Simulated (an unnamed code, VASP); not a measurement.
**Cross-check of Al3GaN4 (ordered alloy, x = 0.25, built in the cubic cell of 8 atoms (invented)) between VASP and the unnamed code**

One calculation is typed for both programs; each brings its own data sets. How far apart do they land? The cell is generated by rule, not measured, and may not be a known phase. The cell is taken from a series of runs on this material, whose earlier steps may have relaxed, scaled, displaced or heated it; both programs get it as it stands.

Calculated with the unnamed code; plane waves, with VASP 6.6.1 beside it; r2SCAN.

## Step 1: Starting point

Symmetry: P-43m, No. 215, cubic system. The conventional cell has a = 4.401 Å, b = 4.401 Å, c = 4.401 Å, α = 90.00°, β = 90.00°, γ = 90.00°. Nearest to Ga lie 4 N at 1.95 Å. Al has 4 N at 1.89 Å nearest. N has 3 Al at 1.89 Å and 1 Ga at 1.95 Å nearest. Farther neighbours and most contacts between anions are not listed.

Structure file:

```cif
data_structure
_symmetry_space_group_name_H-M 'P-43m'
_symmetry_Int_Tables_number 215
_cell_length_a 4.4011
_cell_length_b 4.4011
_cell_length_c 4.4011
_cell_angle_alpha 90.000
_cell_angle_beta 90.000
_cell_angle_gamma 90.000
_cell_volume 85.25
loop_
_atom_site_label
_atom_site_type_symbol
_atom_site_symmetry_multiplicity
_atom_site_Wyckoff_symbol
_atom_site_fract_x
_atom_site_fract_y
_atom_site_fract_z
_atom_site_occupancy
Ga1 Ga 1 a 0.00000 0.00000 0.00000 1
Al1 Al 3 c 0.00000 0.50000 0.50000 1
N1 N 4 e 0.25555 0.25555 0.25555 1
```

## Step 2: unnamed code: relaxation of cell and atoms, r2SCAN, pair 1

The unnamed code runs on its PAW soft_1 files.

The relaxed volume is the usual yardstick between codes: in a stiff, nearly cubic crystal its relative difference is about their pressure difference at one cell divided by the bulk modulus.

Input file input.yaml:

```yaml
crystal:
  lattice:
    - [4.4010627237, 0.0, 0.0]
    - [0.0, 4.4010627237, 0.0]
    - [0.0, 0.0, 4.4010627237]
  atoms:
    - { symbol: Ga, position: [0.0, 0.0, 0.0] }
    - { symbol: Al, position: [0.0, 0.5, 0.5] }
    - { symbol: Al, position: [0.5, 0.0, 0.5] }
    - { symbol: Al, position: [0.5, 0.5, 0.0] }
    - { symbol: "N", position: [0.2555512817, 0.2555512817, 0.2555512817] }
    - { symbol: "N", position: [0.2555512817, 0.7444487183, 0.7444487183] }
    - { symbol: "N", position: [0.7444487183, 0.2555512817, 0.7444487183] }
    - { symbol: "N", position: [0.7444487183, 0.7444487183, 0.2555512817] }
kpoints:
  mp_grid: { grid: [4, 4, 4] }
hamiltonian:
  xc: r2scan
  pseudopotentials: { kind: paw, paw: { folder: soft_1 } }
scf:
  occupations: { method: fixed }
output:
  forces: true
  stress: true
  eigenvalues: true
relax:
  adjacent_minimum: "off"
  f_tol: 0.001
  max_steps: 60
  cell: { stress_tol: 0.01 }
```

Command:

```
dft run input.yaml --threads 4 --pin off --max-ram 9216MiB --backend cpu --events-out ev --progress --plain --runs-dir out
```

Numbers of over 12 decimals in the logs are rounded to 6 here.

What it wrote:

```text
Engine: dft, x86_64-unknown-linux-gnu
Pseudopotentials: kind: paw
Pseudopotential: Ga, paw, valence charge 13, recommended cutoff 500 eV (meta_gga), soft_1/Ga.paw
Pseudopotential: Al, paw, valence charge 3, recommended cutoff 500 eV (meta_gga), soft_1/Al.paw
Pseudopotential: N, paw, valence charge 5, recommended cutoff 500 eV (meta_gga), soft_1/N.paw
Functional definition: r2SCAN
  parameter k0 = 0.174
  parameter k1 = 0.065
  parameter a1 = 4.9479
  exchange = r2scan_x(k0 = k0, k1 = k1, a1 = a1)
  correlation = r2scan_c
Crystal: 8 atoms, lattice volume = 85.246 Å³
Basis set: ecut = 500 eV, 2109 PW (Γ), exchange–correlation on 144×144×144 points (64 copies of the dense FFT grid, shifted against one another)
Bands: 29, of which v1, the nominal top of the filled ones, is band 21 counted from 1 (20 counted from 0)
Symmetry: 24 space group operations
Space group: P-43m (ITA 215), of the structure as read, at distance tolerance 4.4e-5 Å
k-points: 10 of 64 (time reversal used)
Non-local potential: Ga, projectors of the file, l = 0: 2, l = 1: 2, l = 2: 3, l = 3: 1
Non-local potential: Al, projectors of the file, l = 0: 2, l = 1: 2, l = 2: 1
Non-local potential: N, projectors of the file, l = 0: 2, l = 1: 2, l = 2: 1
PAW form: soft (Blöchl's): semilocal exchange-correlation on the pseudo side does not see the compensation charge
PAW frozen core: Ga, regenerated for the run's functional (the file was generated under x = pbe(κ = 0.804, μ = 0.219515), c = pbe(β = 0.066725))
PAW frozen core: Al, regenerated for the run's functional (the file was generated under x = pbe(κ = 0.804, μ = 0.219515), c = pbe(β = 0.066725))
PAW frozen core: N, regenerated for the run's functional (the file was generated under x = pbe(κ = 0.804, μ = 0.219515), c = pbe(β = 0.066725))
PAW one-centre angular grid: Ga, 590 points (default); XC on 160 Gauss nodes
PAW one-centre angular grid: Al, 302 points (default); XC on 160 Gauss nodes
PAW one-centre angular grid: N, 302 points (default); XC on 160 Gauss nodes
Initial density: superposition of atomic densities (chi_scale 0.1, normalization cell, long waves kept (reshape's long-wave potential 0.05 eV rms))
Initial wavefunctions: pseudopotential atomic-orbital guess
Functional: x = r2scan, c = r2scan; τ floored in thin density (d = 2e-4 eV/Å³)
SCF iter   1: F=—  HF=-6965.150878 eV  |F-HF|=—  |Δ(HF+E_count)|=         —  Δρ=1.32e-1  dr2=1.57e1  dr2_τ=1.80e0  ethr=3.10e-3  ⟨swp⟩=4.9  Hψ=1097  notcnv=0  defer=50
preconditioner: auto → Resta (q_TF=auto, 2.425 Å⁻¹)  ε∞=3.4  [insulator: Δε(μ)=4.776 eV  Ē_g=16.915 eV  n_scr=18 (ndim 8)  ℏωp=26.1 eV  f_vac=0.000  ε∞_Penn≈3.4]
SCF iter   2: F=—  HF=-6961.415624 eV  |F-HF|=—  |Δ(HF+E_count)|=    3.74e0  Δρ=5.02e-2  dr2=1.38e0  dr2_τ=3.12e-1  ethr=3.10e-3  ⟨swp⟩=3.0  Hψ=657  notcnv=0  defer=44
SCF iter   3: F=—  HF=-6961.675197 eV  |F-HF|=—  |Δ(HF+E_count)|=   2.60e-1  Δρ=2.26e-2  dr2=3.04e-1  dr2_τ=1.71e-2  ethr=3.10e-3  ⟨swp⟩=3.0  Hψ=406  notcnv=0  defer=42
SCF iter   4: F=—  HF=-6961.688282 eV  |F-HF|=—  |Δ(HF+E_count)|=   1.31e-2  Δρ=3.43e-3  dr2=4.93e-3  dr2_τ=4.51e-4  ethr=7.24e-4  ⟨swp⟩=3.0  Hψ=497  notcnv=0  defer=44
SCF iter   5: F=—  HF=-6961.690183 eV  |F-HF|=—  |Δ(HF+E_count)|=   1.90e-3  Δρ=1.08e-3  dr2=9.98e-4  dr2_τ=4.45e-5  ethr=1.17e-5  ⟨swp⟩=2.0  Hψ=473  notcnv=0  defer=53
SCF iter   6: F=—  HF=-6961.689645 eV  |F-HF|=—  |Δ(HF+E_count)|=   5.37e-4  Δρ=3.85e-4  dr2=1.55e-4  dr2_τ=5.58e-6  ethr=2.38e-6  ⟨swp⟩=2.0  Hψ=482  notcnv=0  defer=53
SCF iter   7: F=—  HF=-6961.689629 eV  |F-HF|=—  |Δ(HF+E_count)|=   1.66e-5  Δρ=6.75e-5  dr2=2.53e-6  dr2_τ=9.80e-8  ethr=3.69e-7  ⟨swp⟩=2.0  Hψ=449  notcnv=0  defer=41
SCF iter   8: F=—  HF=-6961.689634 eV  |F-HF|=—  |Δ(HF+E_count)|=   5.45e-6  Δρ=1.60e-5  dr2=2.83e-7  dr2_τ=2.27e-9  ethr=6.03e-9  ⟨swp⟩=2.0  Hψ=481  notcnv=0  defer=39
SCF iter   9: F=-6961.689634 eV  HF=-6961.689634 eV  |F-HF|=1.56e-9  |Δ(HF+E_count)|=   4.54e-8  Δρ=2.95e-6  dr2=3.97e-9  dr2_τ=2.98e-10  ethr=2.38e-10  ⟨swp⟩=13.0  Hψ=1526  notcnv=0
SCF 1 converged in 9 iterations: F = -6961.689634 eV  dr2 = 3.97e-9
  greatest PAW one-centre occupation: 0.994 electrons in one spin orbital (limit 2), on the Ga atom at site 0 (counted from 0), in its partial waves of l = 2
relax step   1: F+E_penalty+E_count = -6961.68963431 eV  Δ(F+E_penalty+E_count) = +0.000e0 eV  max|allowed force component| = 8.945e-5 eV/Å  Δτ_max = 0.0000 Å  P = +0.001 GPa  Ω = 85.246 Å³  (9 SCF iters, dr2 threshold 1.00e-7 eV, accepted)
Initial density: handed on by an earlier stage of this run
Initial wavefunctions: pseudopotential atomic-orbital guess (no wavefunctions were taken with the density)
iter 1 solved again at ethr=4.98e-8 eV; its pass at ethr=3.10e-3 eV (dr2=2.09e-5 eV) is discarded
SCF iter   1: F=—  HF=-6961.689632 eV  |F-HF|=—  |Δ(HF+E_count)|=         —  Δρ=2.88e-6  dr2=3.75e-9  dr2_τ=2.43e-10  ethr=4.98e-8  ⟨swp⟩=3.0  Hψ=1902  notcnv=0  defer=53
preconditioner: auto → Resta (q_TF=auto, 2.425 Å⁻¹)  ε∞=3.7  [insulator: Δε(μ)=4.002 eV  Ē_g=15.797 eV  n_scr=18 (ndim 8)  ℏωp=26.1 eV  f_vac=0.000  ε∞_Penn≈3.7]
SCF iter   2: F=—  HF=-6961.689634 eV  |F-HF|=—  |Δ(HF+E_count)|=   2.32e-6  Δρ=1.90e-6  dr2=1.62e-9  dr2_τ=3.08e-11  ethr=8.93e-12  ⟨swp⟩=2.4  Hψ=469  notcnv=0  defer=43
SCF iter   3: F=—  HF=-6961.689634 eV  |F-HF|=—  |Δ(HF+E_count)|=  8.42e-10  Δρ=4.70e-7  dr2=2.05e-10  dr2_τ=1.66e-11  ethr=3.85e-12  ⟨swp⟩=2.0  Hψ=429  notcnv=0  defer=43
SCF iter   4: F=—  HF=-6961.689634 eV  |F-HF|=—  |Δ(HF+E_count)|=  1.38e-10  Δρ=1.77e-7  dr2=2.60e-11  dr2_τ=5.44e-13  ethr=1.00e-12  ⟨swp⟩=2.6  Hψ=449  notcnv=0  defer=43
SCF iter   5: F=—  HF=-6961.689634 eV  |F-HF|=—  |Δ(HF+E_count)|=  9.09e-12  Δρ=9.05e-8  dr2=5.45e-12  dr2_τ=6.69e-13  ethr=1.00e-12  ⟨swp⟩=1.0  Hψ=251  notcnv=0  defer=43
SCF iter   6: F=-6961.689634 eV  HF=-6961.689634 eV  |F-HF|=1.82e-12  |Δ(HF+E_count)|=  1.82e-12  Δρ=3.61e-8  dr2=1.09e-12  dr2_τ=1.68e-13  ethr=1.00e-12  ⟨swp⟩=13.0  Hψ=1539  notcnv=0
SCF 2 converged in 6 iterations: F = -6961.689634 eV  dr2 = 1.09e-12
relax step   2: F+E_penalty+E_count = -6961.68963431 eV  Δ(F+E_penalty+E_count) = -7.522e-10 eV  max|allowed force component| = 8.442e-5 eV/Å  Δτ_max = 0.0000 Å  P = +0.001 GPa  Ω = 85.246 Å³  stress off target by 1.17e-3 GPa  SCF on the basis re-selected at this cell (its energy is not comparable with the rows above)  (6 SCF iters)
basis re-selected at this cell: Δ(F+E_penalty+E_count) = -7.522e-10 eV, ΔP = +0.000 GPa vs the last step (what re-selecting the basis moved, of the pressure what is left beyond the Pulay correction that the steps carried, after the strain that the cell walked since its last selection, with what the two solves' SCF thresholds leave and, on support functions, any second-order correction that the steps lacked; it is no  [...]
SCF converged after 6 iterations
Free energy (F): -6961.689634 eV
Harris-Foulkes:  -6961.689634 eV  (|F-HF|=1.82e-12)
Internal energy: -6961.689634 eV  (E = F + TS)
E sigma→0 (E₀):  -6961.689634 eV
Fermi energy:    7.393732 eV
--- Per-component energies (eV) ---
  E_band       = 5.647852
  E_kinetic    = 713.455363
  E_local      = -2495.127401  (includes V_loc(G=0)·N_el)
  E_nonlocal   = 77.927598
  E_hartree    = 1351.286645
  E_xc         = -404.627214
  E_vxc        = -493.498173  (∫ρ·V_xc dr)
  E_paw        = -3956.478323  (= ΣΔE_a)
  E_vpaw       = -526.173443  (= ΣTr[D̂ρ^β])
  E_aug_tail   = 0.000068  (compensation charges beyond the density's cutoff)
  E_vtau       = 26.490534  (kinetic-family band-sum trace: ∫τ·v_τ [+ j·A + Jᵃ·Aᵃ] dr)
  E_ewald      = -2247.174721
  E_core_change = -0.951649  (= ΣΔE_core)
  E_smearing   = -0.000000  (= −TS)
  E_closure    = 0.000000  (closes the sum)
  Σ components = -6961.689634   (vs F -6961.689634, Δ=0.00e0)
--- Forces (eV/Å), atoms counted from 1 ---
  atom   1  Ga     0.00000000     0.00000000    -0.00000000
  atom   2  Al    -0.00000000     0.00000000    -0.00000000
  atom   3  Al    -0.00000000    -0.00000000    -0.00000000
  atom   4  Al    -0.00000000    -0.00000000    -0.00000000
  atom   5  N     -0.00008442    -0.00008442    -0.00008442
  atom   6  N     -0.00008442     0.00008442     0.00008442
  atom   7  N      0.00008442    -0.00008442     0.00008442
  atom   8  N      0.00008442     0.00008442    -0.00008442
  max |Σ_I F_I| component: 3.88e-17 eV/Å
--- Stress (GPa, compression-positive) ---
        0.001171       0.000000       0.000000
        0.000000       0.001171      -0.000000
        0.000000      -0.000000       0.001171
  P = ⅓ Tr σ = 0.0012 GPa (0.012 kbar)
--- Band table (eV; the first three rows and the last of 10) ---
  k-point 0: bands = [... 17 lower, 5.3569, 7.3937, 7.3937, 7.3937, 11.3953, 11.3953, 11.3953, 11.4760, ... 4 higher]
  k-point 1: bands = [... 17 lower, 5.6076, 6.2440, 7.0639, 7.0639, 12.1755, 12.6243, 12.6243, 12.7786, ... 4 higher]
  k-point 2: bands = [... 17 lower, 6.1390, 6.1390, 6.4449, 6.4449, 13.6491, 13.7054, 14.1721, 14.1721, ... 4 higher]
  k-point 9: bands = [... 17 lower, 6.7595, 7.0289, 7.0289, 7.0289, 13.5970, 15.1832, 15.1832, 15.1832, ... 4 higher]
--- Relaxed structure (1 steps of the walk, 1 accepted, 1 SCFs on fresh bases) ---
  F+E_penalty+E_count = -6961.68963431 eV   max|allowed force component| = 8.442e-5 eV/Å   (the final SCF, on the basis selected at the relaxed cell)
  cell:  # Å, volume = 85.2457 Å³
    - [4.4010627237, 0.0, 0.0]
    - [0.0, 4.4010627237, 0.0]
    - [0.0, 0.0, 4.4010627237]
  atoms:
    - { symbol: Ga, position: [0.0, 0.0, 0.0] }
    - { symbol: Al, position: [0.0, 0.500000, 0.500000] }
    - { symbol: Al, position: [0.500000, 0.0, 0.500000] }
    - { symbol: Al, position: [0.500000, 0.500000, 0.0] }
    - { symbol: N, position: [0.255551, 0.255551, 0.255551] }
    - { symbol: N, position: [0.255551, 0.7444487183, 0.7444487183] }
    - { symbol: N, position: [0.7444487183, 0.255551, 0.7444487183] }
    - { symbol: N, position: [0.7444487183, 0.7444487183, 0.255551] }
```

Elapsed: 21 s, on 4 threads of AMD EPYC (Zen 3), shared host; peak memory 0.56 GiB.

The column dr2 measures how far the density is from self-consistency, as an energy; F and HF (Harris–Foulkes) agree once it is small.

[end of part 1 of 3]

[Lines on the potential files, build, host, timing and source positions are cut from VASP's logs without a mark.]

[Logs are printed without paths, hosts, clocks, repeated set-up lines and the standing remarks that a program may print on its own settings, such as how far it seeks lower states.]

[Hosts, paths, dates, database ids (printed as entryN), source tags and the programs' standing remarks are cut or masked in the printed files.]

[VASP runs that did not converge can be left out without a line of their own.]
